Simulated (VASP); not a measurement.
These are LDA (Ceperley-Alder, Perdew-Zunger), VASP's LDA PAW potentials (set 64) (plane waves; VASP) values and carry that method's errors.

The input files of a VASP run:

### KPOINTS
```
K-points
0
G
6 6 4
0 0 0
```

INCAR:
```
SYSTEM  =  Si
PREC  =  Accurate; ENCUT  =  500; LREAL  =  .False.
LASPH  =  .True.
EDIFF  =  1E-6; NELM  =  100; ALGO  =  Normal
ISMEAR  =  0; SIGMA  =  0.05
IBRION  =  2; NSW  =  30; ISIF  =  3
EDIFFG  =  -0.01
LWAVE  =  .False.; LCHARG  =  .False.
LATTICE_CONSTRAINTS  =  .FALSE. .FALSE. .TRUE.
```

**POSCAR**
```
Si
1
    3.7519397886     0.0000000000     0.0000000000
    0.0000000000     3.8285099883     0.0000000000
    0.0000000000     0.0000000000     5.4293735820
Si
4
Direct
  0.0000000000   0.0000000000   0.9986095055
  0.5000000000   0.0000000000   0.2513904945
  0.5000000000   0.5000000000   0.4986095055
  0.0000000000   0.5000000000   0.7513904945
```

POTCAR, in this order: Si (LDA.64 set). Program: vasp_std.

What VASP printed:

**OSZICAR**
```
       N       E                     dE             d eps       ncg     rms          rms(c)
DAV:   1     0.286224857491E+02    0.28622E+02   -0.59003E+03  1152   0.103E+03
DAV:   2    -0.219630115247E+02   -0.50585E+02   -0.46410E+02  1628   0.142E+02
DAV:   3    -0.243289722570E+02   -0.23660E+01   -0.23368E+01  1484   0.294E+01
DAV:   4    -0.243696238534E+02   -0.40652E-01   -0.40586E-01  1404   0.474E+00
DAV:   5    -0.243705446137E+02   -0.92076E-03   -0.92039E-03  1460   0.642E-01    0.734E+00
DAV:   6    -0.239803634348E+02    0.39018E+00   -0.20273E-01  1292   0.248E+00    0.443E+00
DAV:   7    -0.238063950810E+02    0.17397E+00   -0.38550E-01  1280   0.343E+00    0.341E-01
DAV:   8    -0.238065053152E+02   -0.11023E-03   -0.24547E-02  1352   0.107E+00    0.973E-02
DAV:   9    -0.238064207157E+02    0.84600E-04   -0.86151E-04  1388   0.192E-01    0.804E-02
DAV:  10    -0.238064441866E+02   -0.23471E-04   -0.58431E-05  1384   0.545E-02    0.257E-02
DAV:  11    -0.238064437220E+02    0.46454E-06   -0.34537E-06  1308   0.135E-02
   1 F= -.23806444E+02 E0= -.23806444E+02  d E =-.238064E+02
```

**OUTCAR**
```
------------------------ aborting loop because EDIFF is reached ----------------------------------------
  FORCE on cell =-STRESS in cart. coord.  units (eV):
  Direction    XX          YY          ZZ          XY          YZ          ZX
  --------------------------------------------------------------------------------------
  Total        1.5789769      0.0284777      0.0254695      0.0000000      0.0000000      0.0000000
  in kB       32.4377692      0.5850332      0.5232334      0.0000000      0.0000000      0.0000000
  external PRESSURE =      11.1820119 kB  Pullay stress =       0.0000000 kB
  volume of cell :       77.99
      direct lattice vectors                 reciprocal lattice vectors
     3.751939789  0.000000000  0.000000000     0.266528797  0.000000000  0.000000000
     0.000000000  3.828509988  0.000000000     0.000000000  0.261198222  0.000000000
     0.000000000  0.000000000  5.429373582     0.000000000  0.000000000  0.184183310
 POSITION                                       TOTAL-FORCE (eV/Angst)
 -----------------------------------------------------------------------------------
      0.00000      0.00000      5.42182        -0.000000      0.000000      0.001766
      1.87597      0.00000      1.36489         0.000000     -0.000000     -0.001766
      1.87597      1.91425      2.70714        -0.000000      0.000000      0.001766
      0.00000      1.91425      4.07958         0.000000     -0.000000     -0.001766
 -----------------------------------------------------------------------------------
    total drift:                               -0.000000     -0.000000      0.000000
  FREE ENERGIE OF THE ION-ELECTRON SYSTEM (eV)
  ---------------------------------------------------
  free  energy   TOTEN  =       -23.8064437220 eV

  energy  without entropy=      -23.8064437139  energy(sigma->0) =      -23.80644372

 reached required accuracy - stopping structural energy minimisation
```
(Selected blocks of OUTCAR.)

### OUTCAR
```
 val. band max:        6.1842090731   @ k =   0.0000   0.0000   0.0000

 cond. band min:       6.5127170730   @ k =   0.0000   0.0000   0.0000


 Fermi energy:         6.3484506856

 k-point     1 :       0.0000    0.0000    0.0000
  band No.  band energies     occupation
      1      -6.0940      2.00000
      2      -1.9404      2.00000
      3      -1.8727      2.00000
      4       3.0553      2.00000
      5       3.3323      2.00000
      6       5.9767      2.00000
      7       5.9819      2.00000
      8       6.1842      2.00000
      9       6.5127      0.00000
     10       6.8241      0.00000
     11       8.4524      0.00000
     12       8.5673      0.00000

 k-point     2 :       0.1667    0.0000    0.0000
  band No.  band energies     occupation
      1      -5.8386      2.00000
      2      -1.9702      2.00000
      3      -1.6665      2.00000
      4       2.1686      2.00000
      5       3.2599      2.00000
      6       4.5404      2.00000
      7       5.1403      2.00000
      8       5.8770      2.00000
      9       6.7517      0.00000
     10       8.7132      0.00000
     11       8.8078      0.00000
     12       8.8750      0.00000

 k-point     3 :       0.3333    0.0000    0.0000
  band No.  band energies     occupation
      1      -5.0912      2.00000
      2      -2.6637      2.00000
      3      -0.8496      2.00000
      4       1.4595      2.00000
      5       2.3298      2.00000
      6       3.5418      2.00000
      7       3.8402      2.00000
      8       5.4520      2.00000
      9       7.4351      0.00000
     10       9.0311      0.00000
     11       9.4923      0.00000
     12       9.7212      0.00000

 k-point     4 :       0.5000    0.0000    0.0000
  band No.  band energies     occupation
      1      -3.9352      2.00000
      2      -3.9352      2.00000
      3       0.4947      2.00000
      4       0.4947      2.00000
      5       2.1341      2.00000
      6       2.1341      2.00000
...
```

The compound is Si in the diamond structure. This cell is a film held at an in-plane strain of -2 % and +0 %. It holds twice the primitive cell's atoms, so the conduction valley near X along the film normal folds back close to Γ. Both band edges printed at Γ therefore don't mean a direct gap, and they are the edges on the k-mesh only.
